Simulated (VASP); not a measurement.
Level of theory: PBE GGA, VASP's PBE PAW potentials (set 64) (plane waves; VASP).

Input for VASP

POSCAR:
```
WSi
3.14360
  0.9999999785   0.0000000000   0.0000000000
 -0.4999999892   0.8660253817   0.0000000000
  0.0000000000   0.0000000000   2.2341114674
W Si
2 2
Cart
  0.0000000000   0.0000000000   0.0000000000
  0.0000000000   0.0000000000   1.1170557337
 -0.0000005000   0.5773505432   0.5585278668
  0.5000004892   0.2886748386   1.6755836005
```

INCAR:
```
SYSTEM = WSi
PREC = Accurate
ENCUT = 400
EDIFF = 1E-7
NELM = 100
ALGO = Normal
LREAL = .FALSE.
LASPH = .TRUE.
ISMEAR = 0
SIGMA = 0.05
GGA = PE
LMAXMIX = 6
LWAVE = .FALSE.
LCHARG = .FALSE.
LORBIT = 11
ICHARG = 11
```

KPOINTS:
```
k-points along high-symmetry lines
10
Line-mode
Reciprocal
  0.000000   0.000000   0.000000 ! GAMMA
  0.500000  -0.000000   0.000000 ! M

  0.500000  -0.000000   0.000000 ! M
  0.333333   0.333333   0.000000 ! K

  0.333333   0.333333   0.000000 ! K
  0.000000   0.000000   0.000000 ! GAMMA

  0.000000   0.000000   0.000000 ! GAMMA
  0.000000   0.000000   0.500000 ! A

  0.000000   0.000000   0.500000 ! A
  0.500000  -0.000000   0.500000 ! L

  0.500000  -0.000000   0.500000 ! L
  0.333333   0.333333   0.500000 ! H

  0.333333   0.333333   0.500000 ! H
  0.000000   0.000000   0.500000 ! A

  0.500000  -0.000000   0.500000 ! L
  0.500000  -0.000000   0.000000 ! M

  0.333333   0.333333   0.500000 ! H
  0.333333   0.333333   0.000000 ! K
```

POTCAR, in this order: W_sv Si (PBE.64 set). Program: vasp_std. Read from the step before: CHGCAR.

Output

OUTCAR:
```
 ion  position               nearest neighbor table
   1  0.000  0.000  0.000-   3 2.53   4 2.53   3 2.53   4 2.53   4 2.53   3 2.53
   2  0.000  0.000  0.500-   3 2.53   4 2.53   3 2.53   4 2.53   4 2.53   3 2.53
   3  0.333  0.667  0.250-   1 2.53   2 2.53   1 2.53   2 2.53   1 2.53   2 2.53
   4  0.667  0.333  0.750-   1 2.53   2 2.53   1 2.53   2 2.53   1 2.53   2 2.53
  LATTYP: Found a hexagonal cell.
 ALAT       =     3.1435999323
 C/A-ratio  =     2.2341115155
 Subroutine PRICEL returns:
 Original cell was already a primitive cell.
 Subroutine GETGRP returns: Found 24 space group operations
The static configuration has the point symmetry D_3d.
 The point group associated with its full space group is D_6h.
The dynamic configuration has the point symmetry D_3d.
 Subroutine INISYM returns: Found 24 space group operations
   k-points           NKPTS =     90   k-points in BZ     NKDIM =     90   number of bands    NBANDS=     22
   number of dos      NEDOS =    301   number of ions     NIONS =      4
   total plane-waves  NPLWV =  27648
   dimension x,y,z NGX =    24 NGY =   24 NGZ =   48
   dimension x,y,z NGXF=    48 NGYF=   48 NGZF=   96
   ions per type =               2   2
   PREC   = accura    normal or accurate (medium, high low for compatibility)
   ISTART =      0    job   : 0-new  1-cont  2-samecut
   ICHARG =     11    charge: 1-file 2-atom 10-const
   ISPIN  =      1    spin polarized calculation?
   LNONCOLLINEAR =      F non collinear calculations
   LSORBIT =      F    spin-orbit coupling
   INIWAV =      1    electr: 0-lowe 1-rand  2-diag
   ENCUT  =  400.0 eV  29.40 Ry    5.42 a.u.   5.13  5.13 11.45*2*pi/ulx,y,z
   NELM   =    100;   NELMIN=  2; NELMDL= -5     # of ELM steps
   EDIFF  = 0.1E-06   stopping-criterion for ELM
   LREAL  =      F    real-space projection
   NLSPLINE    = F    spline interpolate recip. space projectors
   LMAXMIX     =    6 max onsite mixed and CHGCAR
   VOSKOWN=      0    Vosko Wilk Nusair interpolation
   EDIFFG = 0.1E-05   stopping-criterion for IOM
   NSW    =      0    number of steps for IOM
   NBLOCK =      1;   KBLOCK =      1    inner block; outer block
   IBRION =     -1    ionic relax: 0-MD 1-quasi-New 2-CG
   NFREE  =      0    steps in history (QN), initial steepest desc. (CG)
...
```

OSZICAR:
```
       N       E                     dE             d eps       ncg     rms          rms(c)
DAV:   1     0.289773658525E+03    0.28977E+03   -0.17345E+04  4096   0.145E+03
DAV:   2    -0.243520064479E+02   -0.31413E+03   -0.30794E+03  4450   0.431E+02
DAV:   3    -0.363513489582E+02   -0.11999E+02   -0.11379E+02  4994   0.766E+01
DAV:   4    -0.365607432951E+02   -0.20939E+00   -0.20833E+00  4530   0.105E+01
DAV:   5    -0.365651032082E+02   -0.43599E-02   -0.43580E-02  4818   0.147E+00
DAV:   6    -0.365652224956E+02   -0.11929E-03   -0.11928E-03  4662   0.247E-01
DAV:   7    -0.365652264265E+02   -0.39310E-05   -0.39308E-05  4844   0.440E-02
DAV:   8    -0.365652265942E+02   -0.16773E-06   -0.16729E-06  4374   0.869E-03
DAV:   9    -0.365652266003E+02   -0.60923E-08   -0.78324E-08  3332   0.180E-03
   1 F= -.36565227E+02 E0= -.36564105E+02  d E =-.224241E-02
```

### OUTCAR
```
 val. band max:       10.4146196214   @ k =   0.5000   0.0000   0.1111

 cond. band min:      10.4453289967   @ k =   0.0000   0.0000   0.4444



 k-point     1 :       0.0000    0.0000    0.0000
  band No.  band energies     occupation
      1     -63.4040      2.00000
      2     -63.4019      2.00000
      3     -27.7687      2.00000
      4     -27.6704      2.00000
      5     -27.4780      2.00000
      6     -27.4780      2.00000
      7     -27.4715      2.00000
      8     -27.4715      2.00000
      9      -1.6987      2.00000
     10       1.1682      2.00000
     11       2.6444      2.00000
     12       6.4420      2.00000
     13       8.6378      2.00000
     14       8.6378      2.00000
     15       9.4202      2.00000
     16       9.4202      2.00000
     17      10.2146      2.00000
     18      10.2686      1.99999
     19      10.2686      1.99999
     20      11.1646      0.00000
     21      11.7666      0.00000
     22      11.7666      0.00000

 k-point     2 :       0.0556    0.0000    0.0000
  band No.  band energies     occupation
      1     -63.4035      2.00000
      2     -63.4013      2.00000
      3     -27.7668      2.00000
      4     -27.6689      2.00000
      5     -27.4891      2.00000
      6     -27.4825      2.00000
      7     -27.4806      2.00000
      8     -27.4742      2.00000
      9      -1.6262      2.00000
     10       1.1892      2.00000
     11       2.7365      2.00000
     12       6.4983      2.00000
     13       8.5210      2.00000
     14       8.6838      2.00000
     15       9.1144      2.00000
     16       9.4945      2.00000
     17      10.1576      2.00000
     18      10.2047      2.00000
     19      10.2120      2.00000
     20      11.1894      0.00000
     21      11.7361      0.00000
     22      12.0456      0.00000

 k-point     3 :       0.1111    0.0000    0.0000
  band No.  band energies     occupation
      1     -63.4018      2.00000
      2     -63.3996      2.00000
...
```

This crystal is a metal: 19 bands are filled at Γ but only 17 at M. The "val. band max" and "cond. band min" lines are just the highest filled and lowest empty levels among the sampled k-points, not the edges of a gap.

The density is held fixed in this step, so its total energy and stress have no physical meaning. Unless said otherwise, spin-orbit coupling is left out, though it shifts the bands of the heavy elements here.

The structure was generated: WSi was put into the NiAs type type (P6_3/mmc), which need not be its known phase. It was relaxed first, which changed the volume by -39 %.
